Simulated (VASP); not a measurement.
Computed with PBE GGA, VASP's PBE PAW potentials (set 64) (plane waves; VASP).

Input for VASP

KPOINTS:
```
k-points along high-symmetry lines
15
Line-mode
Reciprocal
  0.000000   0.000000   0.000000 ! GAMMA
  0.500000   0.000000   0.500000 ! X

  0.500000   0.000000   0.500000 ! X
  0.625000   0.250000   0.625000 ! U

  0.375000   0.375000   0.750000 ! K
  0.000000   0.000000   0.000000 ! GAMMA

  0.000000   0.000000   0.000000 ! GAMMA
  0.500000   0.500000   0.500000 ! L

  0.500000   0.500000   0.500000 ! L
  0.500000   0.250000   0.750000 ! W

  0.500000   0.250000   0.750000 ! W
  0.500000   0.000000   0.500000 ! X
```

**INCAR**
```
! general
SYSTEM  = SrTe
PREC    = Accurate
ENCUT   = 400
LREAL   = F
LASPH   = T
ICHARG  = 11

! electronic loop
EDIFF   = 1E-7
NELM    = 100
ALGO    = Normal
LMAXMIX = 4

! smearing
ISMEAR  = 0
SIGMA   = 0.05

! functional
GGA     = PE

! output
LWAVE   = F
LCHARG  = F
LORBIT  = 11
```

File POSCAR:
```
SrTe
4.7542910
  0.0000000000   0.7071068202   0.7071068202
  0.7071068202   0.0000000000   0.7071068202
  0.7071068202   0.7071068202   0.0000000000
Sr Te
1 1
Cartesian
  0.0000000000   0.0000000000   0.0000000000
  0.7071068202   0.7071068202   0.7071068202
```

POTCAR, in this order: Sr_sv Te (PBE.64 set). Program: vasp_std. Read from the step before: CHGCAR.

The run wrote:

**OUTCAR**
```
 ion  position               nearest neighbor table
   1  0.000  0.000  0.000-   2 3.36   2 3.36   2 3.36   2 3.36   2 3.36   2 3.36
   2  0.500  0.500  0.500-   1 3.36   1 3.36   1 3.36   1 3.36   1 3.36   1 3.36
  LATTYP: Found a face centered cubic cell.
 ALAT       =     6.7235831822
 Subroutine PRICEL returns:
 Original cell was already a primitive cell.
 Subroutine GETGRP returns: Found 48 space group operations
The static configuration has the point symmetry O_h .
The dynamic configuration has the point symmetry O_h .
 Subroutine INISYM returns: Found 48 space group operations
   k-points           NKPTS =     90   k-points in BZ     NKDIM =     90   number of bands    NBANDS=     12
   number of dos      NEDOS =    301   number of ions     NIONS =      2
   total plane-waves  NPLWV =  32768
   dimension x,y,z NGX =    32 NGY =   32 NGZ =   32
   dimension x,y,z NGXF=    64 NGYF=   64 NGZF=   64
   ions per type =               1   1
   PREC   = accura    normal or accurate (medium, high low for compatibility)
   ISTART =      0    job   : 0-new  1-cont  2-samecut
   ICHARG =     11    charge: 1-file 2-atom 10-const
   ISPIN  =      1    spin polarized calculation?
   LNONCOLLINEAR =      F non collinear calculations
   LSORBIT =      F    spin-orbit coupling
   INIWAV =      1    electr: 0-lowe 1-rand  2-diag
   ENCUT  =  400.0 eV  29.40 Ry    5.42 a.u.   7.75  7.75  7.75*2*pi/ulx,y,z
...
```

### OSZICAR
```
       N       E                     dE             d eps       ncg     rms          rms(c)
DAV:   1     0.612003591684E+02    0.61200E+02   -0.60996E+03  2168   0.937E+02
DAV:   2    -0.323117302061E+01   -0.64432E+02   -0.60087E+02  2572   0.183E+02
DAV:   3    -0.701421380117E+01   -0.37830E+01   -0.37567E+01  3116   0.399E+01
DAV:   4    -0.717622677326E+01   -0.16201E+00   -0.16171E+00  3196   0.783E+00
DAV:   5    -0.717887364164E+01   -0.26469E-02   -0.26467E-02  2940   0.101E+00
DAV:   6    -0.717892403296E+01   -0.50391E-04   -0.50389E-04  3048   0.123E-01
DAV:   7    -0.717892458403E+01   -0.55107E-06   -0.55105E-06  3084   0.145E-02
DAV:   8    -0.717892459337E+01   -0.93332E-08   -0.93609E-08  2304   0.179E-03
   1 F= -.71789246E+01 E0= -.71789246E+01  d E =-.232211E-18
```

**OUTCAR**
```
 val. band max:        2.6527232319   @ k =   0.0000   0.0000   0.0000

 cond. band min:       4.4184753808   @ k =   0.5000   0.0000   0.5000



 k-point     1 :       0.0000    0.0000    0.0000
  band No.  band energies     occupation
      1     -32.1014      2.00000
      2     -14.0836      2.00000
      3     -14.0836      2.00000
      4     -14.0836      2.00000
      5      -7.2406      2.00000
      6       2.6527      2.00000
      7       2.6527      2.00000
      8       2.6527      2.00000
      9       5.3809      0.00000
     10       5.9479      0.00000
     11       5.9479      0.00000
     12       5.9479      0.00000

 k-point     2 :       0.0357    0.0000    0.0357
  band No.  band energies     occupation
      1     -32.1013      2.00000
      2     -14.0850      2.00000
      3     -14.0840      2.00000
      4     -14.0840      2.00000
      5      -7.2317      2.00000
      6       2.5479      2.00000
      7       2.6347      2.00000
      8       2.6347      2.00000
      9       5.4656      0.00000
     10       5.9160      0.00000
     11       5.9947      0.00000
     12       5.9947      0.00000

 k-point     3 :       0.0714    0.0000    0.0714
  band No.  band energies     occupation
      1     -32.1011      2.00000
      2     -14.0888      2.00000
      3     -14.0851      2.00000
      4     -14.0851      2.00000
      5      -7.2060      2.00000
      6       2.2856      2.00000
      7       2.5841      2.00000
      8       2.5841      2.00000
      9       5.6503      0.00000
     10       5.8259      0.00000
     11       6.1306      0.00000
     12       6.1306      0.00000

 k-point     4 :       0.1071    0.0000    0.1071
  band No.  band energies     occupation
      1     -32.1008      2.00000
      2     -14.0949      2.00000
      3     -14.0869      2.00000
      4     -14.0869      2.00000
      5      -7.1658      2.00000
      6       1.9560      2.00000
      7       2.5102      2.00000
...
```

The density is held fixed in this step, so its total energy and stress have no physical meaning. Unless said otherwise, spin-orbit coupling is left out, though it shifts the bands of the heavy elements here.

The compound is SrTe in the rock salt structure. It was relaxed first.
